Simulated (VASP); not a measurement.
Method: LDA (Ceperley-Alder, Perdew-Zunger) with spin-orbit coupling, VASP's LDA PAW potentials (set 64) (plane waves; VASP 6.6.1).

The input files of a VASP run:

File KPOINTS_OPT:
```
k-points along high-symmetry lines
5
Line-mode
Reciprocal
  0.000000   0.000000   0.000000 ! GAMMA
  0.000000   0.500000   0.000000 ! M

  0.000000   0.500000   0.000000 ! M
 -0.333333   0.666667   0.000000 ! K

 -0.333333   0.666667   0.000000 ! K
  0.000000   0.000000   0.000000 ! GAMMA

  0.000000   0.000000   0.000000 ! GAMMA
  0.000000   0.000000   0.500000 ! A

  0.000000   0.000000   0.500000 ! A
  0.000000   0.500000   0.500000 ! L

  0.000000   0.500000   0.500000 ! L
 -0.333333   0.666667   0.500000 ! H

 -0.333333   0.666667   0.500000 ! H
  0.000000   0.000000   0.500000 ! A

  0.000000   0.500000   0.500000 ! L
  0.000000   0.500000   0.000000 ! M

 -0.333333   0.666667   0.500000 ! H
 -0.333333   0.666667   0.000000 ! K
```

INCAR:
```
# general
SYSTEM    =MnAs
PREC      =Accurate
ENCUT     =400
LREAL     =.False.
LASPH     =.True.

# electronic loop
EDIFF     =1E-6
NELM      =100
ALGO      =Normal
LMAXMIX   =4

# smearing
ISMEAR    =0
SIGMA     =0.05

# functional
GGA_COMPAT=.False.

# spin
MAGMOM    =2*0 1.8 2*0 1.8 2*0 -0.1 2*0 -0.1
LSORBIT   =.True.

# output
LWAVE     =.False.
LCHARG    =.False.
LORBIT    =11
```

### POSCAR
```
MnAs
5.2488350
  0.3314788617  -0.5741381530   0.0000000000
  0.3314788617   0.5741381530   0.0000000000
  0.0000000000   0.0000000000   0.9999999801
Mn As
2 2
direct
  0.0000000000   0.0000000000   0.5000000000
  0.0000000000   0.0000000000   0.0000000000
  0.3333330000   0.6666670000   0.2500000000
  0.6666670000   0.3333330000   0.7500000000
```

### KPOINTS
```
kpoints
0
Gamma
 9 9 5
0 0 0
```

POTCAR, in this order: Mn_pv As (LDA.64 set). Program: vasp_ncl.

What VASP printed:

File OSZICAR:
```
       N       E                     dE             d eps       ncg     rms          rms(c)
DAV:   1     0.380748515356E+03    0.38075E+03   -0.16658E+04  4688   0.144E+03
DAV:   2    -0.167620637130E+01   -0.38242E+03   -0.36635E+03  4424   0.450E+02
DAV:   3    -0.333699941442E+02   -0.31694E+02   -0.30304E+02  5176   0.138E+02
DAV:   4    -0.344163179213E+02   -0.10463E+01   -0.10409E+01  4696   0.235E+01
DAV:   5    -0.344312942230E+02   -0.14976E-01   -0.14972E-01  4848   0.326E+00    0.202E+01
DAV:   6    -0.352405825480E+02   -0.80929E+00   -0.40534E+01  4832   0.682E+01    0.177E+01
DAV:   7    -0.317983932311E+02    0.34422E+01   -0.16941E+01  4608   0.473E+01    0.547E+00
DAV:   8    -0.318072160011E+02   -0.88228E-02   -0.12667E+00  4504   0.642E+00    0.265E+00
DAV:   9    -0.317836995766E+02    0.23516E-01   -0.87791E-02  4816   0.303E+00    0.652E-01
DAV:  10    -0.317825206969E+02    0.11789E-02   -0.97237E-03  4400   0.612E-01    0.312E-01
DAV:  11    -0.317820508207E+02    0.46988E-03   -0.87081E-04  4736   0.277E-01    0.113E-01
DAV:  12    -0.317819470184E+02    0.10380E-03   -0.24287E-04  4688   0.119E-01    0.363E-02
DAV:  13    -0.317819481199E+02   -0.11015E-05   -0.28748E-05  4728   0.450E-02    0.180E-02
DAV:  14    -0.317819481954E+02   -0.75548E-07   -0.29602E-06  4208   0.186E-02
   1 F= -.31781948E+02 E0= -.31780599E+02  d E =-.269924E-02  mag=     0.0000    -0.0000     3.5728
       N       E                     dE             ncg
```

OUTCAR:
```
------------------------ aborting loop because EDIFF is reached ----------------------------------------
  FORCE on cell =-STRESS in cart. coord.  units (eV):
  Direction    XX          YY          ZZ          XY          YZ          ZX
  --------------------------------------------------------------------------------------
  Total        0.1431425      0.1431425      0.0598859      0.0000003      0.0000000      0.0000000
  in kB        4.1666615      4.1666604      1.7431886      0.0000078      0.0000000      0.0000000
  external PRESSURE =       3.3588369 kB  Pullay stress =       0.0000000 kB
  volume of cell :       55.04
      direct lattice vectors                 reciprocal lattice vectors
     1.739877851 -3.013556432  0.000000000     0.287376496 -0.165916919  0.000000000
     1.739877851  3.013556432  0.000000000     0.287376496  0.165916919  0.000000000
     0.000000000  0.000000000  5.248834895     0.000000000  0.000000000  0.190518471
 POSITION                                       TOTAL-FORCE (eV/Angst)
 -----------------------------------------------------------------------------------
      0.00000      0.00000      2.62442         0.000000     -0.000000     -0.000000
      0.00000      0.00000      0.00000         0.000000     -0.000000     -0.000000
      1.73988      1.00452      1.31221         0.000000     -0.000000      0.000000
      1.73988     -1.00452      3.93663        -0.000000      0.000000     -0.000000
 -----------------------------------------------------------------------------------
    total drift:                               -0.000000      0.000000      0.000000
  FREE ENERGIE OF THE ION-ELECTRON SYSTEM (eV)
  ---------------------------------------------------
  free  energy   TOTEN  =       -31.7819481954 eV

  energy  without entropy=      -31.7792489559  energy(sigma->0) =      -31.78059858

 total charge

# of ion       s       p       d       tot
------------------------------------------
    1        0.328   6.332   5.318  11.978
    2        0.328   6.332   5.318  11.978
    3        1.212   1.597   0.098   2.906
    4        1.212   1.597   0.098   2.906
--------------------------------------------------
tot          3.079  15.856  10.833  29.768

 magnetization (x)

# of ion       s       p       d       tot
------------------------------------------
    1       -0.000   0.000   0.000   0.000
    2        0.000   0.000  -0.000  -0.000
    3        0.000   0.000   0.000   0.000
    4        0.000   0.000   0.000   0.000
--------------------------------------------------
tot         -0.000   0.000   0.000   0.000

 magnetization (y)

# of ion       s       p       d       tot
------------------------------------------
    1       -0.000   0.000   0.000  -0.000
    2        0.000   0.000   0.000   0.000
    3        0.000   0.000  -0.000  -0.000
    4        0.000   0.000  -0.000  -0.000
--------------------------------------------------
tot          0.000   0.000  -0.000  -0.000

 magnetization (z)

# of ion       s       p       d       tot
------------------------------------------
    1        0.020   0.014   1.776   1.809
    2        0.020   0.014   1.776   1.809
    3       -0.005  -0.061   0.005  -0.062
    4       -0.005  -0.061   0.005  -0.062
--------------------------------------------------
tot          0.029  -0.094   3.561   3.496

 Ion:    1  E_soc:     -0.0308504

 Ion:    2  E_soc:     -0.0308504

 Ion:    3  E_soc:     -0.0250870

 Ion:    4  E_soc:     -0.0250870
```
(Selected blocks of OUTCAR.)

The compound is MnAs in the NiAs type structure. It was relaxed first, which changed the volume by -19 %. The run is of a ferromagnetic state with a low moment on Mn at this collapsed volume; real MnAs is a high-moment ferromagnet with a larger cell. No other magnetic state is compared here.
